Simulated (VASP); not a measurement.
Method: RPBE GGA, VASP's PBE PAW potentials (set 64) (plane waves; VASP).

VASP ran on this input.

KPOINTS:
```
K-points
0
Gamma
  9 9 5
0 0 0
```

### POSCAR
```
MnAs
1.0
  1.8820967019  -3.2598865924   0.0000000000
  1.8820967019   3.2598865924   0.0000000000
  0.0000000000   0.0000000000   5.5466520753
Mn As
2 2
Direct
  0.0000000000   0.0000000000   0.5000000000
  0.0000000000   0.0000000000   0.0000000000
  0.3333330000   0.6666670000   0.2500000000
  0.6666670000   0.3333330000   0.7500000000
```

**INCAR**
```
! general
SYSTEM  = MnAs
PREC    = Accurate
ENCUT   = 520   ! plane-wave cut-off (eV)
LREAL   = F
LASPH   = T   ! aspherical one-centre terms

! electronic loop
EDIFF   = 1E-6
NELM    = 100
ALGO    = Normal
LMAXMIX = 4

! smearing
ISMEAR  = 1   ! Methfessel-Paxton
SIGMA   = 0.1   ! width (eV)

! functional
GGA     = RP   ! RPBE

! spin
ISPIN   = 2   ! spin-polarised
MAGMOM  = 2*3.6 2*0.0

! ions
IBRION  = 2   ! conjugate gradients
NSW     = 60   ! most ionic steps
ISIF    = 3   ! ions, shape and volume
EDIFFG  = -0.02

! output
LWAVE   = F
LCHARG  = F
LORBIT  = 10
```

POTCAR, in this order: Mn_pv As (PBE.64 set). Program: vasp_std.

What VASP printed:

**OUTCAR**
```
 ion  position               nearest neighbor table
   1  0.000  0.000  0.500-   3 2.58   4 2.58   4 2.58   3 2.58   4 2.58   3 2.58   2 2.77   2 2.77
  LATTYP: Found a hexagonal cell.
 ALAT       =     3.7641929534
 C/A-ratio  =     1.4735302212
 Subroutine PRICEL returns:
 Original cell was already a primitive cell.
 Subroutine GETGRP returns: Found 24 space group operations
The static configuration has the point symmetry D_3d.
 The point group associated with its full space group is D_6h.
The dynamic configuration has the point symmetry D_3d.
The overall configuration has the point symmetry D_3d.
 Subroutine INISYM returns: Found 24 space group operations
 Subroutine IBZKPT returns following result:
 Found     36 irreducible k-points:

 Following reciprocal coordinates:
            Coordinates               Weight
  0.000000  0.000000  0.000000      1.000000
  0.111111 -0.000000  0.000000      6.000000
  0.222222 -0.000000  0.000000      6.000000
  0.333333  0.000000  0.000000      6.000000
  0.444444 -0.000000  0.000000      6.000000
  0.111111  0.111111  0.000000      6.000000
  0.222222  0.111111  0.000000     12.000000
  0.333333  0.111111  0.000000     12.000000
  0.444444  0.111111  0.000000      6.000000
  0.222222  0.222222  0.000000      6.000000
  0.333333  0.222222  0.000000     12.000000
  0.333333  0.333333  0.000000      2.000000
  0.000000  0.000000  0.200000      2.000000
  0.111111 -0.000000  0.200000     12.000000
  0.222222 -0.000000  0.200000     12.000000
  0.333333  0.000000  0.200000     12.000000
  0.444444 -0.000000  0.200000     12.000000
  0.111111  0.111111  0.200000     12.000000
  0.222222  0.111111  0.200000     24.000000
  0.333333  0.111111  0.200000     24.000000
  0.444444  0.111111  0.200000     12.000000
  0.222222  0.222222  0.200000     12.000000
...
```

OSZICAR:
```
       N       E                     dE             d eps       ncg     rms          rms(c)
DAV:   1     0.341061681458E+03    0.34106E+03   -0.19657E+04  3896   0.148E+03
DAV:   2    -0.847983130050E+01   -0.34954E+03   -0.33624E+03  3784   0.414E+02
DAV:   3    -0.286682423510E+02   -0.20188E+02   -0.19616E+02  4404   0.105E+02
DAV:   4    -0.291333845543E+02   -0.46514E+00   -0.46323E+00  4176   0.150E+01
DAV:   5    -0.291391695884E+02   -0.57850E-02   -0.57827E-02  4248   0.199E+00    0.169E+01
DAV:   6    -0.300012388580E+02   -0.86207E+00   -0.34217E+01  3946   0.604E+01    0.210E+01
DAV:   7    -0.265615798734E+02    0.34397E+01   -0.13639E+01  3892   0.419E+01    0.568E+00
DAV:   8    -0.266873397523E+02   -0.12576E+00   -0.93451E-01  3972   0.556E+00    0.318E+00
DAV:   9    -0.266785169545E+02    0.88228E-02   -0.20586E-01  4058   0.393E+00    0.153E+00
DAV:  10    -0.266844318680E+02   -0.59149E-02   -0.28491E-02  3926   0.128E+00    0.860E-01
DAV:  11    -0.266880400731E+02   -0.36082E-02   -0.11641E-02  4246   0.936E-01    0.176E-01
DAV:  12    -0.266882240765E+02   -0.18400E-03   -0.10981E-03  4156   0.231E-01    0.514E-02
DAV:  13    -0.266882256510E+02   -0.15745E-05   -0.86986E-05  3968   0.567E-02    0.476E-02
DAV:  14    -0.266882468174E+02   -0.21166E-04   -0.47278E-05  4230   0.597E-02    0.798E-03
DAV:  15    -0.266882464900E+02    0.32732E-06   -0.39482E-06  3612   0.114E-02
   1 F= -.26688246E+02 E0= -.26689039E+02  d E =-.266882E+02  mag=     6.3338
       N       E                     dE             d eps       ncg     rms          rms(c)
DAV:   1    -0.267042960186E+02   -0.16049E-01   -0.26476E-01  3886   0.489E+00    0.110E+00
DAV:   2    -0.267014869200E+02    0.28091E-02   -0.11186E-01  3950   0.402E+00    0.124E+00
DAV:   3    -0.266903447398E+02    0.11142E-01   -0.26825E-02  3938   0.208E+00    0.264E-01
DAV:   4    -0.266898142733E+02    0.53047E-03   -0.22942E-03  3944   0.276E-01    0.146E-01
DAV:   5    -0.266895862408E+02    0.22803E-03   -0.59432E-04  4218   0.234E-01    0.387E-02
DAV:   6    -0.266895871970E+02   -0.95620E-06   -0.37710E-05  3906   0.481E-02    0.215E-02
DAV:   7    -0.266895765068E+02    0.10690E-04   -0.57455E-06  4094   0.175E-02    0.682E-03
DAV:   8    -0.266895757880E+02    0.71888E-06   -0.34145E-07  2010   0.472E-03
   2 F= -.26689576E+02 E0= -.26690353E+02  d E =-.132930E-02  mag=     6.3241
       N       E                     dE             d eps       ncg     rms          rms(c)
DAV:   1    -0.266947717012E+02   -0.51952E-02   -0.88717E-02  3882   0.284E+00    0.641E-01
DAV:   2    -0.266939104755E+02    0.86123E-03   -0.37916E-02  3938   0.235E+00    0.717E-01
DAV:   3    -0.266901033862E+02    0.38071E-02   -0.90377E-03  3930   0.120E+00    0.152E-01
DAV:   4    -0.266899115380E+02    0.19185E-03   -0.77550E-04  3946   0.163E-01    0.854E-02
DAV:   5    -0.266898291525E+02    0.82386E-04   -0.20587E-04  4220   0.138E-01    0.223E-02
DAV:   6    -0.266898295886E+02   -0.43613E-06   -0.12458E-05  3898   0.277E-02    0.125E-02
DAV:   7    -0.266898231789E+02    0.64097E-05   -0.19074E-06  2920   0.103E-02    0.402E-03
DAV:   8    -0.266898226344E+02    0.54443E-06   -0.18846E-07  1952   0.410E-03
   3 F= -.26689823E+02 E0= -.26690550E+02  d E =-.157614E-02  mag=     6.3175
       N       E                     dE             d eps       ncg     rms          rms(c)
DAV:   1    -0.266899452691E+02   -0.12209E-03   -0.21266E-03  3888   0.440E-01    0.996E-02
DAV:   2    -0.266899384035E+02    0.68656E-05   -0.92511E-04  3944   0.367E-01    0.112E-01
DAV:   3    -0.266898404024E+02    0.98001E-04   -0.21740E-04  3932   0.186E-01    0.233E-02
DAV:   4    -0.266898316724E+02    0.87300E-05   -0.18962E-05  3962   0.264E-02    0.134E-02
DAV:   5    -0.266898279786E+02    0.36938E-05   -0.51997E-06  3368   0.219E-02    0.334E-03
DAV:   6    -0.266898280522E+02   -0.73571E-07   -0.32180E-07  1934   0.519E-03
   4 F= -.26689828E+02 E0= -.26690545E+02  d E =-.158156E-02  mag=     6.3165
       N       E                     dE             d eps       ncg     rms          rms(c)
DAV:   1    -0.266969790881E+02   -0.71511E-02   -0.10739E-01  3934   0.353E+00    0.807E-01
DAV:   2    -0.266962307813E+02    0.74831E-03   -0.60148E-02  3948   0.300E+00    0.917E-01
DAV:   3    -0.266902543732E+02    0.59764E-02   -0.13184E-02  3922   0.143E+00    0.145E-01
DAV:   4    -0.266900704964E+02    0.18388E-03   -0.12288E-03  3968   0.187E-01    0.995E-02
DAV:   5    -0.266899779212E+02    0.92575E-04   -0.36556E-04  4028   0.186E-01    0.283E-02
DAV:   6    -0.266899800927E+02   -0.21715E-05   -0.16448E-05  3886   0.307E-02    0.158E-02
DAV:   7    -0.266899797121E+02    0.38062E-06   -0.32811E-06  3510   0.131E-02
   5 F= -.26689980E+02 E0= -.26690724E+02  d E =-.151660E-03  mag=     6.3281
```

**OUTCAR**
```
------------------------ aborting loop because EDIFF is reached ----------------------------------------
  FORCE on cell =-STRESS in cart. coord.  units (eV):
  Direction    XX          YY          ZZ          XY          YZ          ZX
  --------------------------------------------------------------------------------------
  Total       -0.0173954     -0.0173954     -0.0255342      0.0000000      0.0000000     -0.0000000
  in kB       -0.4106192     -0.4106191     -0.6027368      0.0000000      0.0000000     -0.0000000
  external PRESSURE =      -0.4746584 kB  Pullay stress =       0.0000000 kB
  volume of cell :       67.87
      direct lattice vectors                 reciprocal lattice vectors
     1.873405627 -3.244833216 -0.000000000     0.266893615 -0.154091125  0.000000000
     1.873405627  3.244833216  0.000000000     0.266893615  0.154091125  0.000000000
    -0.000000000 -0.000000000  5.582779957     0.000000000 -0.000000000  0.179122231
 POSITION                                       TOTAL-FORCE (eV/Angst)
 -----------------------------------------------------------------------------------
     -0.00000     -0.00000      2.79139         0.000000     -0.000000     -0.000000
      0.00000      0.00000      0.00000         0.000000     -0.000000     -0.000000
      1.87341      1.08161      1.39569        -0.000000     -0.000000      0.000000
      1.87341     -1.08161      4.18708        -0.000000      0.000000     -0.000000
 -----------------------------------------------------------------------------------
    total drift:                                0.000000      0.000000      0.000000
  FREE ENERGIE OF THE ION-ELECTRON SYSTEM (eV)
  ---------------------------------------------------
  free  energy   TOTEN  =       -26.6899797121 eV

  energy  without entropy=      -26.6922140523  energy(sigma->0) =      -26.69072449

 total charge

# of ion       s       p       d       tot
------------------------------------------
    1        0.280   6.241   5.044  11.565
    2        0.280   6.241   5.044  11.565
    3        1.223   1.510   0.049   2.782
    4        1.223   1.510   0.049   2.782
--------------------------------------------------
tot          3.005  15.503  10.186  28.694

 magnetization (x)

# of ion       s       p       d       tot
------------------------------------------
    1        0.036   0.027   3.175   3.237
    2        0.036   0.027   3.175   3.237
    3        0.009  -0.152   0.008  -0.134
    4        0.009  -0.152   0.008  -0.134
--------------------------------------------------
tot          0.089  -0.250   6.366   6.205

 reached required accuracy - stopping structural energy minimisation
```
(Selected blocks of OUTCAR.)

File CONTCAR:
```
MnAs
   1.00000000000000
     1.8734056270585826   -3.2448332164159823   -0.0000000000000000
     1.8734056270585826    3.2448332164159823    0.0000000000000000
    -0.0000000000000000   -0.0000000000000000    5.5827799573404668
  Mn              As
     2     2
Direct
     0.0000000000000000    0.0000000000000000    0.5000000000000000
     0.0000000000000000    0.0000000000000000    0.0000000000000000
     0.3333330000000032    0.6666669999999968    0.2500000000000000
     0.6666669999999968    0.3333330000000032    0.7500000000000000
```

**OUTCAR**
```
 val. band max:        6.9266151426   @ k =   0.0000   0.0000   0.2000

 cond. band min:       6.9692187390   @ k =   0.2222   0.2222   0.2000


 Fermi energy:         6.9548206216

 spin component 1

 k-point     1 :       0.0000    0.0000    0.0000
  band No.  band energies     occupation
      1     -43.1600      1.00000
      2     -43.1600      1.00000
      3     -43.1485      1.00000
      4     -43.1485      1.00000
      5     -42.9360      1.00000
      6     -42.8190      1.00000
      7      -6.2175      1.00000
      8      -3.5331      1.00000
      9       0.5382      1.00000
     10       2.6359      1.00000
     11       2.6359      1.00000
     12       3.4122      1.00000
     13       3.8789      1.00000
     14       3.8789      1.00000
     15       4.1507      1.00000
     16       4.1507      1.00000
     17       5.0772      1.00000
     18       5.0772      1.00000
     19       6.5521      1.00000
     20       7.3798     -0.00000
     21       7.3798     -0.00000
     22       8.6384     -0.00000
     23       9.6680      0.00000
     24       9.6680      0.00000
     25      10.5617      0.00000
     26      11.9658      0.00000

 k-point     2 :       0.1111   -0.0000    0.0000
  band No.  band energies     occupation
      1     -43.1607      1.00000
      2     -43.1601      1.00000
      3     -43.1491      1.00000
      4     -43.1486      1.00000
      5     -42.9358      1.00000
      6     -42.8189      1.00000
      7      -6.0710      1.00000
      8      -3.5171      1.00000
      9       0.7156      1.00000
     10       2.6235      1.00000
     11       2.6774      1.00000
     12       3.3689      1.00000
     13       3.7589      1.00000
     14       3.8225      1.00000
     15       4.0270      1.00000
     16       4.2028      1.00000
     17       5.0234      1.00000
     18       5.0727      1.00000
     19       6.5153      1.00000
     20       6.5176      1.00000
...
```

The moments were started parallel, and other spin orders were not tried in this run.

The compound is MnAs in the NiAs type structure. This run relaxes it. Symmetry was kept, so distortions that lower it aren't found. The start is the result of an earlier pass.
